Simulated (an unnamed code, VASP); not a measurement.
**Cross-check of RbRhS3 between VASP and the unnamed code**

Wanted: the spread between two codes on one cell, functional and k mesh. The cell is generated by rule, not measured, and may not be a known phase. The cell is taken from a series of runs on this material, whose earlier steps may have relaxed, scaled, displaced or heated it; both programs get it as it stands.

Method: plane waves, with VASP 6.6.1 beside it; PBE, in the unnamed code.

The structure was built from a prototype and need not be the compound's stable phase.

## Step 1: Starting point

Symmetry: Pm-3m, No. 221, cubic system. Conventional cell: a = 4.980 Å, b = 4.980 Å, c = 4.980 Å, α = 90.00°, β = 90.00°, γ = 90.00°. Nearest to Rb lie 12 S at 3.52 Å. Rh has 6 S at 2.49 Å nearest. Nearest to S lie 2 Rh at 2.49 Å and 4 Rb at 3.52 Å. Farther neighbours and most contacts between anions are not listed.

Structure file:

```cif
data_structure
_symmetry_space_group_name_H-M 'Pm-3m'
_symmetry_Int_Tables_number 221
_cell_length_a 4.9797
_cell_length_b 4.9797
_cell_length_c 4.9797
_cell_angle_alpha 90.000
_cell_angle_beta 90.000
_cell_angle_gamma 90.000
_cell_volume 123.48
loop_
_atom_site_label
_atom_site_type_symbol
_atom_site_symmetry_multiplicity
_atom_site_Wyckoff_symbol
_atom_site_fract_x
_atom_site_fract_y
_atom_site_fract_z
_atom_site_occupancy
Rb1 Rb 1 a 0.00000 0.00000 0.00000 1
Rh1 Rh 1 b 0.50000 0.50000 0.50000 1
S1 S 3 c 0.50000 0.50000 0.00000 1
```

## Step 2: unnamed code: relaxation of cell and atoms, PBE

The unnamed code runs on its default PAW (the set named soft_2) files.

The relaxed volume is the usual yardstick between codes: in a stiff, nearly cubic crystal its relative difference is about their pressure difference at one cell divided by the bulk modulus.

input.yaml reads:

```yaml
crystal:
  lattice:
    - [4.9797, 0.0, 0.0]
    - [0.0, 4.9797, 0.0]
    - [0.0, 0.0, 4.9797]
  atoms:
    - { symbol: Rb, position: [0.0, 0.0, 0.0] }
    - { symbol: Rh, position: [0.5, 0.5, 0.5] }
    - { symbol: S, position: [0.5, 0.5, 0.0] }
    - { symbol: S, position: [0.5, 0.0, 0.5] }
    - { symbol: S, position: [0.0, 0.5, 0.5] }
kpoints:
  mp_grid: { grid: [4, 4, 4] }
hamiltonian:
  xc: pbe
scf:
  occupations: { method: fermi_dirac, width: 0.02 }
relax:
  f_tol: 0.01
  max_steps: 80
  cell: {}
```

Run with:

```console
> dft run input.yaml --threads 4 --pin off --max-ram 9216MiB --backend cpu --events-out ev --progress --plain --runs-dir out
```

Numbers of over 12 decimals in the logs are rounded to 6 here.

What it wrote:

```text
Engine: dft, aarch64-unknown-linux-gnu
Pseudopotentials: kind: paw
Pseudopotential: Rb, paw, valence charge 9, recommended cutoff 420 eV (normal), Rb.paw
Pseudopotential: Rh, paw, valence charge 17, recommended cutoff 420 eV (normal), Rh.paw
Pseudopotential: S, paw, valence charge 6, recommended cutoff 420 eV (normal), S.paw
Functional definition: PBE
  parameter kappa = 0.804
  parameter beta = 0.066725
  exchange = pbe_x(kappa = kappa, mu = beta*pi^2/3)
  correlation = pbe_c(beta = beta)
Crystal: 5 atoms, lattice volume = 123.484 Å³
Basis set: ecut = 420 eV, 2469 PW (Γ), exchange–correlation on 72×72×72 points (8 copies of the dense FFT grid, shifted against one another)
Bands: 27, of which v1, the nominal top of the filled ones, is band 22 counted from 1 (21 counted from 0)
Symmetry: 48 space group operations
Space group: Pm-3m (ITA 221), of the structure as read, at distance tolerance 5.0e-5 Å
k-points: 10 of 64
Non-local potential: Rb, projectors of the file, l = 0: 3, l = 1: 2, l = 2: 2
Non-local potential: Rh, projectors of the file, l = 0: 3, l = 1: 2, l = 2: 2, l = 3: 1
Non-local potential: S, projectors of the file, l = 0: 2, l = 1: 2, l = 2: 2
PAW form: soft (Blöchl's): semilocal exchange-correlation on the pseudo side does not see the compensation charge
PAW one-centre angular grid: Rb, 110 points (default); XC on 64 Gauss nodes
PAW one-centre angular grid: Rh, 590 points (default); XC on 64 Gauss nodes
PAW one-centre angular grid: S, 110 points (default); XC on 64 Gauss nodes
Initial density: superposition of atomic densities (neutral atoms: chi_scale 0, normalization atom), corrected by the library's trained network
Initial wavefunctions: pseudopotential atomic-orbital guess
Functional: x = pbe(κ = 0.804, μ = 0.219515), c = pbe(β = 0.066725)
SCF iter   1: F=—  HF=-12376.757869 eV  |F-HF|=—  |Δ(HF+E_count)|=         —  Δρ=6.72e-3  dr2=1.30e-2  ethr=1.77e-3  ⟨swp⟩=7.2  Hψ=1261  notcnv=0
preconditioner: auto → Resta (q_TF=auto, 2.297 Å⁻¹)  ε∞=6.5  [insulator: Δε(μ)=0.085 eV  Ē_g=8.292 eV  σ=0.020 eV  W_gap=0.61  n_scr=26 (ndim 8)  ℏωp=19.5 eV  f_vac=0.006  D(μ)=9.78/eV (n_scr^D=92)  ε∞_Penn≈6.5]
SCF iter   2: F=—  HF=-12376.757286 eV  |F-HF|=—  |Δ(HF+E_count)|=   5.84e-4  Δρ=3.40e-3  dr2=3.60e-3  ethr=2.95e-5  ⟨swp⟩=2.0  Hψ=474  notcnv=0
SCF iter   3: F=—  HF=-12376.756724 eV  |F-HF|=—  |Δ(HF+E_count)|=   5.62e-4  Δρ=2.76e-4  dr2=1.51e-4  ethr=8.17e-6  ⟨swp⟩=2.7  Hψ=499  notcnv=0
SCF iter   4: F=—  HF=-12376.756728 eV  |F-HF|=—  |Δ(HF+E_count)|=   3.65e-6  Δρ=5.25e-5  dr2=6.76e-6  ethr=3.43e-7  ⟨swp⟩=1.1  Hψ=272  notcnv=0
SCF iter   5: F=—  HF=-12376.757120 eV  |F-HF|=—  |Δ(HF+E_count)|=   3.92e-4  Δρ=1.62e-5  dr2=7.94e-7  ethr=1.54e-8  ⟨swp⟩=2.7  Hψ=481  notcnv=0
SCF iter   6: F=-12376.757120 eV  HF=-12376.757120 eV  |F-HF|=4.65e-8  |Δ(HF+E_count)|=   4.87e-8  Δρ=6.85e-6  dr2=8.93e-8  ethr=2.27e-10  ⟨swp⟩=5.0  Hψ=1025  notcnv=0
SCF 1 converged in 6 iterations: F = -12376.757120 eV  dr2 = 8.93e-8
  greatest PAW one-centre occupation: 1.000 electrons in one spin orbital (limit 2), on the Rh atom at site 1 (counted from 0), in its partial waves of l = 0
relax step   1: F+E_penalty+E_count = -12376.75711987 eV  Δ(F+E_penalty+E_count) = +0.000e0 eV  max|allowed force component| = 2.215e-28 eV/Å  Δτ_max = 0.0000 Å  P = -5.213 GPa  Ω = 123.484 Å³  (6 SCF iters, dr2 threshold 1.00e-7 eV, accepted)
[...]
relax step   2: F+E_penalty+E_count = -12376.97071546 eV  Δ(F+E_penalty+E_count) = -2.136e-1 eV  max|allowed force component| = 1.357e-29 eV/Å  Δτ_max = 0.0000 Å  P = -0.701 GPa  Ω = 112.738 Å³  energy of the carried Pulay correction = +9.465e-4 eV  (6 SCF iters, dr2 threshold 5.00e-7 eV, accepted)
[...]
relax step   3: F+E_penalty+E_count = -12376.97345525 eV  Δ(F+E_penalty+E_count) = -2.740e-3 eV  max|allowed force component| = 1.763e-28 eV/Å  Δτ_max = 0.0000 Å  P = +0.159 GPa  Ω = 111.235 Å³  energy of the carried Pulay correction = +1.086e-3 eV  (6 SCF iters, dr2 threshold 5.00e-7 eV, accepted)
[...]
relax step   4: F+E_penalty+E_count = -12376.97356254 eV  Δ(F+E_penalty+E_count) = -1.073e-4 eV  max|allowed force component| = 1.874e-29 eV/Å  Δτ_max = 0.0000 Å  P = -0.003 GPa  Ω = 111.509 Å³  energy of the carried Pulay correction = +1.060e-3 eV  (6 SCF iters, dr2 threshold 6.31e-8 eV, accepted)
[...]
relax step   5: F+E_penalty+E_count = -12376.97238542 eV  Δ(F+E_penalty+E_count) = +1.177e-3 eV  max|allowed force component| = 8.428e-30 eV/Å  Δτ_max = 0.0000 Å  P = +0.000 GPa  Ω = 111.509 Å³  stress off target by 1.96e-4 GPa  SCF on the basis re-selected at this cell (its energy is not comparable with the rows above)  (6 SCF iters)
basis re-selected at this cell: Δ(F+E_penalty+E_count) = +1.177e-3 eV, ΔP = +0.004 GPa vs the last step (what re-selecting the basis moved, of the pressure what is left beyond the Pulay correction that the steps carried, after the strain that the cell walked since its last selection, with what the two solves' SCF thresholds leave and, on support functions, any second-order correction that the steps lacked; it is no m [...]
SCF converged after 6 iterations
Free energy (F): -12376.972385 eV
Harris-Foulkes:  -12376.972385 eV  (|F-HF|=1.82e-12)
Internal energy: -12376.960452 eV  (E = F + TS)
E sigma→0 (E₀):  -12376.966419 eV
Entropy (-TS):   -0.011934 eV (-2.387 meV/atom)
Fermi energy:    6.928566 eV
--- Per-component energies (eV) ---
  E_band       = -363.208521
  E_kinetic    = 1082.257453
  E_local      = -3883.019223  (includes V_loc(G=0)·N_el)
  E_nonlocal   = 614.758547
  E_hartree    = 1410.010525
  E_xc         = -641.076373
  E_vxc        = -674.143624  (∫ρ·V_xc dr)
  E_paw        = -8005.770588  (= ΣΔE_a)
  E_vpaw       = -323.083594  (= ΣTr[D̂ρ^β])
  E_aug_tail   = 0.000899  (compensation charges beyond the density's cutoff)
  E_ewald      = -2954.121692
  E_smearing   = -0.011934  (= −TS)
  E_closure    = 0.000000  (closes the sum)
  Σ components = -12376.972385   (vs F -12376.972385, Δ=0.00e0)
--- Forces (eV/Å), atoms counted from 1 ---
  atom   1  Rb     0.00000000     0.00000000    -0.00000000
  atom   2  Rh     0.00000000    -0.00000000     0.00000000
  atom   3  S      0.00000000     0.00000000     0.00000000
  atom   4  S      0.00000000    -0.00000000     0.00000000
  atom   5  S     -0.00000000    -0.00000000    -0.00000000
  max |Σ_I F_I| component: 1.05e-29 eV/Å
--- Stress (GPa, compression-positive) ---
        0.000196      -0.000000       0.000000
       -0.000000       0.000196      -0.000000
        0.000000      -0.000000       0.000196
  P = ⅓ Tr σ = 0.0002 GPa (0.002 kbar)
--- Relaxed structure (4 steps of the walk, 4 accepted, 1 SCFs on fresh bases) ---
  F+E_penalty+E_count = -12376.97238542 eV   max|allowed force component| = 8.428e-30 eV/Å   (the final SCF, on the basis selected at the relaxed cell)
  cell:  # Å, volume = 111.5092 Å³
    - [4.813234, 0, 0]
    - [0, 4.813234, 0]
    - [0, 0.0, 4.813234]
  atoms:
    - { symbol: Rb, position: [0, 0, 0] }
    - { symbol: Rh, position: [0.5, 0.5, 0.5] }
    - { symbol: S, position: [0.5, 0.5, 0] }
    - { symbol: S, position: [0.5, 0, 0.5] }
    - { symbol: S, position: [0, 0.5, 0.5] }
```

The job ended after 3.7 s (4 threads of Arm Neoverse V1, shared host; peak memory 0.42 GiB).

In the SCF lines HF is the Harris–Foulkes energy and dr2 the Hartree energy of the density residual, in eV; the loop may stop once dr2 is under the threshold and the program's other checks hold. Hψ counts applications of the Hamiltonian.

(Continued in part 2 of 2.)

[Lines on the potential files, build, host, timing and source positions are cut from VASP's logs without a mark.]

[Logs are printed without paths, hosts, clocks, repeated set-up lines and the standing remarks that a program may print on its own settings, such as how far it seeks lower states.]

[Hosts, paths, dates, database ids (printed as entryN), source tags and the programs' standing remarks are cut or masked in the printed files.]

[VASP runs that did not converge can be left out without a line of their own.]
